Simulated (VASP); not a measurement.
Given:

```xyz
2
Lattice="0.0000 3.1200 3.1200 3.1200 0.0000 3.1200 3.1200 3.1200 0.0000" Properties=species:S:1:pos:R:3 pbc="T T T"
Sr     0.0000     0.0000     0.0000
Se     3.1200     3.1200     3.1200
```

The numbers are results of SCAN meta-GGA, VASP's PBE PAW potentials (set 64) (plane waves; VASP), not measurements. Run with 520 eV cut-off, 7×7×7 Γ-centred mesh, Gaussian smearing of 0.050 eV, potentials Sr_sv Se.

The ions, cell shape and volume are relaxed. What does this cell relax into?

```xyz
2
Lattice="0.0000 3.1348 3.1348 3.1348 0.0000 3.1348 3.1348 3.1348 0.0000" Properties=species:S:1:pos:R:3 pbc="T T T"
Sr     0.0000     0.0000     0.0000
Se     3.1348     3.1348     3.1348
```
Space group Fm-3m (225), at a tolerance of 0.03 Å.

How do energy and volume change from the first to the last step?

The energy (σ→0) changes by -0.9 meV/atom and the volume by +1.4 %, in 3 ionic steps.

The compound is SrSe in the rock salt structure. This run relaxes it. Symmetry was kept, so distortions that lower it aren't found.
